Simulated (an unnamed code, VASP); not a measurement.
# Cross-check of HfO2 between VASP and the unnamed code

Aim: how closely do two programs agree when they are given the same cell, functional and k mesh? The cell is taken from a series of runs on this material, whose earlier steps may have relaxed, scaled, displaced or heated it; both programs get it as it stands.

Calculated with the unnamed code; plane waves, with VASP 6.6.1 beside it; HSE06.

**1. The starting structure**

Symmetry: Fm-3m, No. 225, cubic system. Conventional cell: a = 5.111 Å, b = 5.111 Å, c = 5.111 Å, α = 90.00°, β = 90.00°, γ = 90.00°. Nearest to Hf lie 8 O at 2.21 Å. O has 4 Hf at 2.21 Å nearest. Farther neighbours and most contacts between anions are not listed.

**2. The unnamed code: single point, HSE06**

The unnamed code runs on its PAW soft_1 files.

A single point takes one fixed geometry, so differences don't come from the geometry; what else differs is listed under the comparison.

Contents of input.yaml:

```yaml
crystal:
  lattice:
    - [0.0, 2.5553055179, 2.5553055179]
    - [2.5553055179, 0.0, 2.5553055179]
    - [2.5553055179, 2.5553055179, 0.0]
  atoms:
    - { symbol: Hf, position: [0.0, 0.0, 0.0] }
    - { symbol: O, position: [0.25, 0.25, 0.25] }
    - { symbol: O, position: [0.75, 0.75, 0.75] }
kpoints:
  mp_grid: { grid: [6, 6, 6] }
scf:
  occupations: { method: fermi_dirac, width: 0.02 }
hamiltonian:
  xc: hse06
  pseudopotentials: { kind: paw, paw: { folder: soft_1 } }
basis:
  ecutwfc: 600
output:
  forces: true
  stress: true
  write_density: true
  write_potential: true
  elf: true
  volumetric_format: npy
```

Command:

```sh
dft run input.yaml --threads 8 --pin off --max-ram 18432MiB --backend cpu --events-out ev --progress --plain --runs-dir out
```

Numbers of over 12 decimals in the logs are rounded to 6 here.

The log of the run:

```text
Warning: output.stress: scf.convergence.dr2_threshold = 1e-7 eV (the SCF's general default) is looser than the 3e-10 eV advised for a printed stress (1e-10 eV for each atom of the cell: 3). What an SCF threshold leaves in a stress goes as its square root, and in the free energy as the threshold itself, and one threshold admits the most on a small cell: [figures from the program's tests cut] Set scf.convergence.dr2_threshold to 3e-10 eV or tighter. The threshold is an SCF's pass mark: one that does not reach it within its budget of iterations ends unconverged, or closes short of it on a stop that the run arms, and scf.convergence.dr2_threshold's page says what that costs each kind of run
Warning: output.stress: scf.exx.energy_threshold = 1e-6 eV is looser than the 3e-8 eV advised for a stress under a hybrid functional (1e-8 eV for each atom of the cell: 3). Every SCF of the exchange loop can meet its threshold on dr2 while the loop round them stops early: no threshold on dr2 bounds what that leaves in the stress. Set scf.exx.energy_threshold to 3e-8 eV or tighter. The threshold is the loop's pass mark: a loop that does not reach it within its budget of cycles ends unconverged, and scf.exx.energy_threshold's page has the law
Engine: dft, aarch64-unknown-linux-gnu
Pseudopotentials: kind: paw
Pseudopotential: Hf, paw, valence charge 26, recommended cutoff 420 eV (normal), soft_1/Hf.paw
Pseudopotential: O, paw, valence charge 6, recommended cutoff 420 eV (normal), soft_1/O.paw
Functional definition: HSE06
  parameter a = 0.25
  parameter omega = 0.11/bohr
  exchange = pbe_x - a*pbe_x_sr(omega) + a*exact_x_sr(omega)
  correlation = pbe_c
Crystal: 3 atoms, lattice volume = 33.370 Å³
Basis set: ecut = 600 eV, 1139 PW (Γ), exchange–correlation on 60×60×60 points (8 copies of the dense FFT grid, shifted against one another)
Bands: 23, of which v1, the nominal top of the filled ones, is band 19 counted from 1 (18 counted from 0)
Symmetry: 48 space group operations
Space group: Fm-3m (ITA 225), of the structure as read, at distance tolerance 3.2e-5 Å
k-points: 16 of 216
Non-local potential: Hf, projectors of the file, l = 0: 3, l = 1: 2, l = 2: 2, l = 3: 3
Non-local potential: O, projectors of the file, l = 0: 2, l = 1: 2, l = 2: 1
PAW form: soft (Blöchl's): semilocal exchange-correlation on the pseudo side does not see the compensation charge
PAW frozen core: Hf, regenerated for the run's functional, and the local potential with it (the file was generated under x = pbe(κ = 0.804, μ = 0.219515), c = pbe(β = 0.066725))
PAW frozen core: O, regenerated for the run's functional, and the local potential with it (the file was generated under x = pbe(κ = 0.804, μ = 0.219515), c = pbe(β = 0.066725))
PAW one-centre angular grid: Hf, 590 points (default); XC on 64 Gauss nodes
PAW one-centre angular grid: O, 110 points (default); XC on 96 Gauss nodes
Initial density: superposition of atomic densities (chi_scale 0.1, normalization cell, long waves kept (reshape's long-wave potential 0.00 eV rms))
Initial wavefunctions: pseudopotential atomic-orbital guess
Functional: x = pbe(κ = 0.804, μ = 0.219515), c = pbe(β = 0.066725), warm-up for x = pbe(κ = 0.804, μ = 0.219515) + 0.25 (exact − pbe) at short range (hse, ω = 0.207870 Å⁻¹), c = pbe(β = 0.066725); HSE06 as pw.x's `hse` composes it (authors' and Libxc's form: `xc: wpbeh`)
SCF iter   1: F=—  HF=-16862.645233 eV  |F-HF|=—  |Δ(HF+E_count)|=         —  Δρ=8.28e-2  dr2=1.65e0  ethr=1.00e-1  ⟨swp⟩=4.2  Hψ=937  notcnv=0
preconditioner: auto → none  [insulator: Δε(μ)=3.174 eV  Ē_g=19.214 eV  σ=0.020 eV  W_gap=1.00  n_scr=14 (ndim 8)  ℏωp=38.6 eV  f_vac=0.003  D(μ)=0.00/eV (n_scr^D=0)]
SCF iter   2: F=—  HF=-16862.257949 eV  |F-HF|=—  |Δ(HF+E_count)|=   3.87e-1  Δρ=3.04e-2  dr2=1.68e-1  ethr=4.35e-3  ⟨swp⟩=4.1  Hψ=991  notcnv=0  defer=2
SCF iter   3: F=—  HF=-16862.269948 eV  |F-HF|=—  |Δ(HF+E_count)|=   1.20e-2  Δρ=1.08e-2  dr2=1.81e-2  ethr=4.42e-4  ⟨swp⟩=4.1  Hψ=951  notcnv=0  defer=2
SCF iter   4: F=—  HF=-16862.268071 eV  |F-HF|=—  |Δ(HF+E_count)|=   1.88e-3  Δρ=4.71e-3  dr2=4.14e-3  ethr=4.77e-5  ⟨swp⟩=4.4  Hψ=1248  notcnv=0  defer=1
SCF iter   5: F=—  HF=-16862.273372 eV  |F-HF|=—  |Δ(HF+E_count)|=   5.30e-3  Δρ=6.60e-3  dr2=1.23e-2  ethr=1.09e-5  ⟨swp⟩=5.1  Hψ=1110  notcnv=0  defer=1
iter 6 solved again at ethr=7.88e-7 eV; its pass at ethr=1.09e-5 eV (dr2=3.00e-4 eV) is discarded
SCF iter   6: F=-16862.269997 eV  HF=-16862.270311 eV  |F-HF|=3.14e-4  |Δ(HF+E_count)|=   3.06e-3  Δρ=9.84e-4  dr2=2.93e-4  ethr=7.88e-7  ⟨swp⟩=3.1  Hψ=1725  notcnv=0
SCF 1 stopped early in 6 iterations: F = -16862.269997 eV  dr2 = 2.93e-4
  greatest PAW one-centre occupation: 0.999 electrons in one spin orbital (limit 2), on the Hf atom at site 0 (counted from 0), in its partial waves of l = 3
Initial density: handed on by an earlier stage of this run
Initial wavefunctions: those handed on with the density
Functional: x = pbe(κ = 0.804, μ = 0.219515) + 0.25 (exact − pbe) at short range (hse, ω = 0.207870 Å⁻¹), c = pbe(β = 0.066725); HSE06 as pw.x's `hse` composes it (authors' and Libxc's form: `xc: wpbeh`)
[...]
SCF iter   2: F=—  HF=-16862.400899 eV  |F-HF|=—  |Δ(HF+E_count)|=   5.45e-2  Δρ=1.07e-2  dr2=1.93e-2  ethr=7.72e-6  ⟨swp⟩=5.1  Hψ=1379  notcnv=0
SCF iter   3: F=—  HF=-16862.396232 eV  |F-HF|=—  |Δ(HF+E_count)|=   4.67e-3  Δρ=3.28e-3  dr2=4.86e-3  ethr=7.72e-6  ⟨swp⟩=5.0  Hψ=1043  notcnv=0
SCF iter   4: F=—  HF=-16862.414932 eV  |F-HF|=—  |Δ(HF+E_count)|=   1.87e-2  Δρ=2.68e-3  dr2=2.95e-3  ethr=7.69e-6  ⟨swp⟩=4.2  Hψ=1202  notcnv=0
SCF iter   5: F=—  HF=-16862.413866 eV  |F-HF|=—  |Δ(HF+E_count)|=   1.07e-3  Δρ=8.21e-4  dr2=3.00e-4  ethr=7.56e-6  ⟨swp⟩=3.6  Hψ=825  notcnv=0
SCF iter   6: F=—  HF=-16862.413795 eV  |F-HF|=—  |Δ(HF+E_count)|=   7.15e-5  Δρ=2.07e-4  dr2=2.22e-5  ethr=6.02e-7  ⟨swp⟩=4.0  Hψ=962  notcnv=0
SCF iter   7: F=-16862.414013 eV  HF=-16862.414017 eV  |F-HF|=4.63e-6  |Δ(HF+E_count)|=   2.22e-4  Δρ=1.46e-4  dr2=3.34e-6  ethr=1.64e-8  ⟨swp⟩=5.2  Hψ=1264  notcnv=0
SCF 2 stopped early in 7 iterations: F = -16862.414013 eV  dr2 = 3.34e-6
  greatest PAW one-centre occupation: 1.002 electrons in one spin orbital (limit 2), on the Hf atom at site 0 (counted from 0), in its partial waves of l = 0
hybrid outer 1: dexx = +2.030e-2 eV, tail = 6.73e-4 eV
Exchange kernel: α = 0.2500, screened, ω = 0.2079 Å⁻¹, Wigner–Seitz truncation, v(0) = 1045.7737 eV·Å³, q-mesh 6×6×6, nearest image of the exchange supercell L = 21.68 Å, pair-density grid 18×18×18, without the augmentation charges, whose exchange is taken in its separable form by FFT convolution over the k-point mesh (sized by the pseudopotential files, 24×24×24 at the most), smooth part of the exact exchange by density-matrix convolution
Frozen-core exchange: fock
SCF iter   1: F=—  HF=-16862.413309 eV  |F-HF|=—  |Δ(HF+E_count)|=         —  Δρ=1.77e-4  dr2=4.78e-6  ethr=8.85e-6  ⟨swp⟩=2.2  Hψ=739  notcnv=0
preconditioner: auto → none  [insulator: Δε(μ)=5.320 eV  Ē_g=21.434 eV  σ=0.020 eV  W_gap=1.00  n_scr=14 (ndim 8)  ℏωp=38.6 eV  f_vac=0.076  D(μ)=0.00/eV (n_scr^D=0)]
SCF iter   2: F=—  HF=-16862.413318 eV  |F-HF|=—  |Δ(HF+E_count)|=   8.30e-6  Δρ=4.94e-5  dr2=4.53e-7  ethr=1.19e-8  ⟨swp⟩=4.1  Hψ=1178  notcnv=0
SCF iter   3: F=—  HF=-16862.413320 eV  |F-HF|=—  |Δ(HF+E_count)|=   2.39e-6  Δρ=1.85e-5  dr2=7.84e-8  ethr=4.46e-10  ⟨swp⟩=4.1  Hψ=1221  notcnv=0
SCF iter   4: F=-16862.413320 eV  HF=-16862.413320 eV  |F-HF|=1.67e-9  |Δ(HF+E_count)|=   1.67e-7  Δρ=3.63e-6  dr2=4.37e-9  ethr=1.51e-10  ⟨swp⟩=4.0  Hψ=1093  notcnv=0
SCF 3 converged in 4 iterations: F = -16862.413320 eV  dr2 = 4.37e-9
  Residual-converged pass: ⟨swp⟩=2.9  Hψ=641  notcnv=0  max |occ|·‖R‖ = 2.4e-6 eV (tolerance 2.4e-6 eV)  dr2=4.36e-9  dr2_onsite=4.72e-9  max |Δocc| = 0.0e0
hybrid outer 2: dexx = +2.122e-6 eV, tail = 1.86e-7 eV, Δε = 6.84e-3 eV (about 2.96e-4 eV left of the loop's levels)
Exchange kernel: α = 0.2500, screened, ω = 0.2079 Å⁻¹, Wigner–Seitz truncation, v(0) = 1045.7737 eV·Å³, q-mesh 6×6×6, nearest image of the exchange supercell L = 21.68 Å, pair-density grid 18×18×18, without the augmentation charges, whose exchange is taken in its separable form by FFT convolution over the k-point mesh (sized by the pseudopotential files, 24×24×24 at the most), smooth part of the exact exchange by density-matrix convolution
Frozen-core exchange: fock
SCF iter   1: F=—  HF=-16862.413320 eV  |F-HF|=—  |Δ(HF+E_count)|=         —  Δρ=4.56e-6  dr2=2.14e-9  ethr=2.45e-9  ⟨swp⟩=4.6  Hψ=811  notcnv=0
preconditioner: auto → none  [insulator: Δε(μ)=5.322 eV  Ē_g=21.435 eV  σ=0.020 eV  W_gap=1.00  n_scr=14 (ndim 8)  ℏωp=38.6 eV  f_vac=0.076  D(μ)=0.00/eV (n_scr^D=0)]
SCF iter   2: F=-16862.413320 eV  HF=-16862.413320 eV  |F-HF|=4.91e-10  |Δ(HF+E_count)|=  1.46e-11  Δρ=2.08e-6  dr2=5.03e-10  ethr=5.49e-12  ⟨swp⟩=4.2  Hψ=1021  notcnv=0
SCF 4 converged in 2 iterations: F = -16862.413320 eV  dr2 = 5.03e-10
  Residual-converged pass: ⟨swp⟩=2.3  Hψ=582  notcnv=0  max |occ|·‖R‖ = 2.4e-6 eV (tolerance 2.4e-6 eV)  dr2=5.01e-10  dr2_onsite=1.03e-9  max |Δocc| = 0.0e0
hybrid outer 3: dexx = +7.474e-10 eV, tail = 3.17e-9 eV, Δε = 8.52e-5 eV (about 3.02e-5 eV left of the loop's levels), ΔF = 1.16e-18 eV/Å (tail 3.26e-4)
hybrid SCF converged: 3 outer / 13 inner (+6 warm-up), last move |dexx| = 7.47e-10 eV, tail = 3.17e-9 eV
Stability not checked: this state was not tested for a lower state beside it, because the functional holds exact exchange (a hybrid, or Hartree-Fock), whose exchange loop this test does not read (fock_operator; see scf.lower_state_search)
Free energy (F): -16862.413320 eV
Frozen-core exchange: fock
Harris-Foulkes:  -16862.413320 eV  (|F-HF|=4.91e-10)
Internal energy: -16862.413320 eV  (E = F + TS)
E sigma→0 (E₀):  -16862.413320 eV
Fermi energy:    15.997568 eV
--- Per-component energies (eV) ---
  E_band       = -111.721110
  E_kinetic    = 738.747190
  E_local      = -7034.424195  (includes V_loc(G=0)·N_el)
  E_nonlocal   = 151.509836
  E_hartree    = 3348.672474
  E_xc         = -324.819686
  E_vxc        = -345.532015  (∫ρ·V_xc dr)
  E_exx        = -154.446362  (= α·E_x^exact, valence–valence)
  E_paw        = -7941.799326  (= ΣΔE_a)
  E_vpaw       = -10.474898  (= ΣTr[D̂ρ^β])
  E_aug_tail   = 0.000405  (compensation charges beyond the density's cutoff)
  E_ewald      = -5646.952569
  E_core_change = 1.098913  (= ΣΔE_core)
  E_smearing   = -0.000000  (= −TS)
  E_closure    = -0.000000  (closes the sum)
  Σ components = -16862.413320   (vs F -16862.413320, Δ=3.64e-12)
--- Forces (eV/Å), atoms counted from 1 ---
  atom   1  Hf     0.00000000    -0.00000000     0.00000000
  atom   2  O      0.00000000     0.00000000     0.00000000
  atom   3  O     -0.00000000     0.00000000     0.00000000
  max |Σ_I F_I| component: 1.73e-18 eV/Å
--- Stress (GPa, compression-positive) ---
       -8.090256       0.000000       0.000000
       -0.000000      -8.090256      -0.000000
        0.000000      -0.000000      -8.090256
  P = ⅓ Tr σ = -8.0903 GPa (-80.903 kbar)
--- Band table (eV; the first three rows and the last of 16) ---
  k-point 0: bands = [... 15 lower, 7.6931, 12.6741, 12.6741, 12.6741, 18.8315]
  k-point 1: bands = [... 15 lower, 8.4359, 11.8980, 12.2291, 12.2291, 19.2663]
  k-point 2: bands = [... 15 lower, 9.8233, 10.6299, 11.5727, 11.5727, 19.6469]
  k-point 15: bands = [... 15 lower, 10.0811, 11.1285, 11.8225, 13.1762, 19.3539]
  guard bands above this table: 3 of the run's 23 bands. The solve was not asked for them (output.publish_guard_bands: true or output.eigenvalues: true publishes all)
```

Together with a second run for the bands (not shown), it took 2.9 min on 8 threads of Arm Neoverse V2, shared host.

Reading the cycles: dr2 is the Hartree energy of the density residual (eV), the measure of convergence; HF is the Harris–Foulkes estimate of the energy, which meets the free energy F at convergence.

The run ends at a pressure of -8.09 GPa.

(Continued in part 2 of 2.)

[Lines on the potential files, build, host, timing and source positions are cut from VASP's logs without a mark.]

[Logs are printed without paths, hosts, clocks, repeated set-up lines and the standing remarks that a program may print on its own settings, such as how far it seeks lower states.]

[Hosts, paths, dates, database ids (printed as entryN), source tags and the programs' standing remarks are cut or masked in the printed files.]

[VASP runs that did not converge can be left out without a line of their own.]
